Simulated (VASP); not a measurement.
VASP runs on NiAl (CsCl type) share one base input (PBE GGA, plane waves, VASP's PBE PAW potentials (set 64)) and change the settings named in each case.

KPOINTS:
```
Automatic mesh
0
Gamma
11 11 11
0 0 0
```

File POSCAR:
```
NiAl
1
    2.9656080000     0.0000000000     0.0000000000
    0.0000000000     2.9478510000     0.0000000000
    0.0000000000     0.0000000000     2.9100140000
Al Ni
1 1
Direct
  0.5000000000   0.5000000000   0.5000000000
  0.0094750000   0.0000000000   0.0000000000
```

**INCAR**
```
ALGO  =  Normal
EDIFF  =  1E-6
ENCUT  =  400
GGA  =  PE
ISIF  =  2
ISMEAR  =  1
LASPH  =  .TRUE.
LCHARG  =  .FALSE.
LMAXMIX  =  4
LREAL  =  .FALSE.
LWAVE  =  .FALSE.
NELM  =  100
PREC  =  Accurate
SIGMA  =  0.1
SYSTEM  =  NiAl
```

POTCAR, in this order: Al Ni (PBE.64 set). Program: vasp_std.

| change | pressure (GPa) | electronic steps |
|---|---|---|
| base run | -7.03 | 13 |
| ALGO = Fast | -7.34 | 16 |
| ALGO = VeryFast | -6.99 | 20 |
| ALGO = All | -7.02 | 18 |
| ALGO = Damped | -6.96 | 25 |
| ALGO = Conjugate | -7.02 | 18 |

Left out are runs that ran out of time, are held back, or changed the cell or the kind of run, fixed moments of cells without a moment, rows past the twelfth, gaps on odd meshes, pressures of charged cells and some columns that barely move.

All six runs reach the same total energy to about 0.000001 eV per cell. The spread in pressure is therefore a leftover of incomplete self-consistency at EDIFF = 1E-6, to which the stress is more sensitive than the energy. It is no property of the crystal, and a tighter EDIFF should shrink it.

The compound is NiAl in the CsCl type structure. The cell was not relaxed at this level, it is distorted from the ideal structure. The run is not spin-polarised, so no magnetic state was tried. The electron count is odd and the run is not spin-polarised, which forces a metal.
